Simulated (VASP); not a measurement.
OSZICAR of a VASP run on Sb (a7):

### OSZICAR
```
       N       E                     dE             d eps       ncg     rms          rms(c)
DAV:   1     0.360232077643E+02    0.36023E+02   -0.36655E+03   792   0.875E+02
DAV:   2    -0.764847682322E+01   -0.43672E+02   -0.42503E+02  1113   0.120E+02
DAV:   3    -0.913610004185E+01   -0.14876E+01   -0.14673E+01  1011   0.280E+01
DAV:   4    -0.915006308527E+01   -0.13963E-01   -0.13956E-01   958   0.285E+00
DAV:   5    -0.915019214462E+01   -0.12906E-03   -0.12906E-03   922   0.300E-01    0.286E+00
DAV:   6    -0.914181869377E+01    0.83735E-02   -0.18218E-03   877   0.324E-01    0.171E+00
DAV:   7    -0.913651732769E+01    0.53014E-02   -0.48393E-03   810   0.514E-01    0.571E-02
DAV:   8    -0.913655872457E+01   -0.41397E-04   -0.98224E-05   955   0.847E-02    0.121E-02
DAV:   9    -0.913656326689E+01   -0.45423E-05   -0.54579E-06   852   0.189E-02    0.293E-03
DAV:  10    -0.913656317956E+01    0.87333E-07   -0.48361E-07   424   0.494E-03
   1 F= -.91365632E+01 E0= -.91365632E+01  d E =-.913656E+01
       N       E                     dE             d eps       ncg     rms          rms(c)
DAV:   1    -0.913676880230E+01   -0.20554E-03   -0.36491E-03   843   0.371E-01    0.270E-02
DAV:   2    -0.913675286054E+01    0.15942E-04   -0.81708E-05   853   0.707E-02    0.159E-02
DAV:   3    -0.913674307547E+01    0.97851E-05   -0.30617E-05  1007   0.316E-02    0.320E-03
DAV:   4    -0.913674312422E+01   -0.48749E-07   -0.19557E-06   673   0.108E-02
   2 F= -.91367431E+01 E0= -.91367431E+01  d E =-.179945E-03
       N       E                     dE             d eps       ncg     rms          rms(c)
DAV:   1    -0.913682043290E+01   -0.77357E-04   -0.31638E-03   841   0.345E-01    0.253E-02
DAV:   2    -0.913680635337E+01    0.14080E-04   -0.70738E-05   857   0.658E-02    0.149E-02
DAV:   3    -0.913679782925E+01    0.85241E-05   -0.27063E-05  1012   0.298E-02    0.298E-03
DAV:   4    -0.913679787468E+01   -0.45423E-07   -0.17348E-06   600   0.103E-02
   3 F= -.91367979E+01 E0= -.91367979E+01  d E =-.234695E-03
       N       E                     dE             d eps       ncg     rms          rms(c)
DAV:   1    -0.913682968120E+01   -0.31852E-04   -0.91257E-04   841   0.169E-01    0.248E-02
DAV:   2    -0.913681025191E+01    0.19429E-04   -0.22543E-05   846   0.340E-02    0.141E-02
DAV:   3    -0.913680146038E+01    0.87915E-05   -0.23415E-05   821   0.254E-02    0.384E-03
DAV:   4    -0.913680141511E+01    0.45272E-07   -0.31286E-07   405   0.509E-03
   4 F= -.91368014E+01 E0= -.91368014E+01  d E =-.354043E-05
```

Question: Which electronic solver shows in the log?

Answer: It is blocked Davidson (ALGO = Normal, or the opening steps of other solvers). The INCAR had ALGO = Normal.

Question: Can the final energy be trusted as converged?

Answer: The calculation finished and met its thresholds. It stopped with EDIFF = 1E-6, NELM = 100, NSW = 60 and EDIFFG = -0.01 after 4 ionic steps (PBEsol GGA, plane waves, VASP's PBE PAW potentials (set 64)).

The compound is Sb in the a7 structure. This run relaxes it. Symmetry was kept, so distortions that lower it aren't found. The start is the result of an earlier pass.
